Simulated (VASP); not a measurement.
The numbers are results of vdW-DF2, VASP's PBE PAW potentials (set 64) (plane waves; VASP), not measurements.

VASP input:

POSCAR:
```
Pd
1
    0.0000000000     2.0802787532     2.0802787532
    2.0802787532     0.0000000000     2.0802787532
    2.0802787532     2.0802787532     0.0000000000
Pd
1
Direct
  0.0000000000   0.0000000000   0.0000000000
```

**KPOINTS**
```
Automatic mesh
0
Gamma
15 15 15
0 0 0
```

### INCAR
```
! general
SYSTEM   = Pd
PREC     = Accurate
ENCUT    = 520
LREAL    = F
LASPH    = T

! electronic loop
EDIFF    = 1E-7
NELM     = 100
ALGO     = Normal
LMAXMIX  = 4

! smearing
ISMEAR   = 1
SIGMA    = 0.1

! functional
GGA      = ML
LUSE_VDW = T
AGGAC    = 0.0
ZAB_VDW  = -1.8867

! ions
ISIF     = 2

! output
LWAVE    = F
LCHARG   = F
```

POTCAR, in this order: Pd (PBE.64 set). Program: vasp_std.

Output of the run:

**OSZICAR**
```
       N       E                     dE             d eps       ncg     rms          rms(c)
DAV:   1     0.424966021812E+02    0.42497E+02   -0.51873E+03  2192   0.102E+03
DAV:   2    -0.133021447206E+01   -0.43827E+02   -0.42536E+02  2270   0.187E+02
DAV:   3    -0.176775087574E+01   -0.43754E+00   -0.42967E+00  2553   0.214E+01
DAV:   4    -0.177046933628E+01   -0.27185E-02   -0.27180E-02  2534   0.158E+00
DAV:   5    -0.177051465600E+01   -0.45320E-04   -0.45320E-04  2572   0.180E-01    0.391E+00
DAV:   6    -0.163666151038E+01    0.13385E+00   -0.86108E-01  2201   0.803E+00    0.197E+00
DAV:   7    -0.163332440070E+01    0.33371E-02   -0.48919E-03  2303   0.957E-01    0.113E+00
DAV:   8    -0.163192228100E+01    0.14021E-02   -0.11487E-03  2266   0.374E-01    0.259E-02
DAV:   9    -0.163195678091E+01   -0.34500E-04   -0.49669E-05  2624   0.721E-02    0.148E-02
DAV:  10    -0.163196424322E+01   -0.74623E-05   -0.22904E-05  2218   0.510E-02    0.198E-03
DAV:  11    -0.163196437785E+01   -0.13463E-06   -0.50641E-07  2521   0.714E-03    0.218E-03
DAV:  12    -0.163196459544E+01   -0.21759E-06   -0.15220E-07  2202   0.388E-03    0.147E-04
DAV:  13    -0.163196463318E+01   -0.37743E-07   -0.63754E-09  1215   0.898E-04
   1 F= -.16319646E+01 E0= -.16320469E+01  d E =0.246910E-03
```

OUTCAR:
```
------------------------ aborting loop because EDIFF is reached ----------------------------------------
  FORCE on cell =-STRESS in cart. coord.  units (eV):
  Direction    XX          YY          ZZ          XY          YZ          ZX
  --------------------------------------------------------------------------------------
  Total       -0.7033617     -0.7033617     -0.7033617      0.0000000      0.0000000      0.0000000
  in kB      -62.5885212    -62.5885212    -62.5885212      0.0000000      0.0000000      0.0000000
  external PRESSURE =     -62.5885212 kB  Pullay stress =       0.0000000 kB
  volume of cell :       18.01
      direct lattice vectors                 reciprocal lattice vectors
     0.000000000  2.080278753  2.080278753    -0.240352404  0.240352404  0.240352404
     2.080278753  0.000000000  2.080278753     0.240352404 -0.240352404  0.240352404
     2.080278753  2.080278753  0.000000000     0.240352404  0.240352404 -0.240352404
 POSITION                                       TOTAL-FORCE (eV/Angst)
 -----------------------------------------------------------------------------------
      0.00000      0.00000      0.00000        -0.000000      0.000000     -0.000000
 -----------------------------------------------------------------------------------
    total drift:                               -0.000000      0.000000     -0.000000
  FREE ENERGIE OF THE ION-ELECTRON SYSTEM (eV)
  ---------------------------------------------------
  free  energy   TOTEN  =        -1.6319646332 eV

  energy  without entropy=       -1.6322115433  energy(sigma->0) =       -1.63204694
```
(Selected blocks of OUTCAR.)

OUTCAR:
```
 val. band max:        6.8490000487   @ k =  -0.4667   0.2000   0.0000

 cond. band min:       6.8725560385   @ k =   0.4667   0.1333   0.0000


 Fermi energy:         6.8666907130

 k-point     1 :       0.0000    0.0000    0.0000
  band No.  band energies     occupation
      1       1.3817      2.00000
      2       4.8474      2.00000
      3       4.8474      2.00000
      4       4.8474      2.00000
      5       5.9729      2.00000
      6       5.9729      2.00000
      7      24.2671      0.00000
      8      27.6159      0.00000
      9      27.6159      0.00000

 k-point     2 :       0.0667    0.0000    0.0000
  band No.  band energies     occupation
      1       1.5180      2.00000
      2       4.8110      2.00000
      3       4.8886      2.00000
      4       4.8886      2.00000
      5       5.9561      2.00000
      6       5.9561      2.00000
      7      24.3350      0.00000
      8      26.6455      0.00000
      9      27.7070      0.00000

 k-point     3 :       0.1333    0.0000    0.0000
  band No.  band energies     occupation
      1       1.9068      2.00000
      2       4.7325      2.00000
      3       4.9873      2.00000
      4       4.9873      2.00000
      5       5.9315      2.00000
      6       5.9315      2.00000
      7      23.8836      0.00000
      8      25.2966      0.00000
      9      27.9264      0.00000

 k-point     4 :       0.2000    0.0000    0.0000
  band No.  band energies     occupation
      1       2.4594      2.00000
      2       4.7251      2.00000
      3       5.0648      2.00000
      4       5.0648      2.00000
      5       5.9780      2.00000
      6       5.9780      2.00000
      7      21.7869      0.00000
      8      25.1592      0.00000
      9      28.0838      0.00000

 k-point     5 :       0.2667    0.0000    0.0000
  band No.  band energies     occupation
      1       2.9341      2.00000
      2       5.0455      2.00000
      3       5.0455      2.00000
...
```

The compound is Pd in the fcc structure. This cell is one point of a volume scan, at 1.06 of the reference volume.
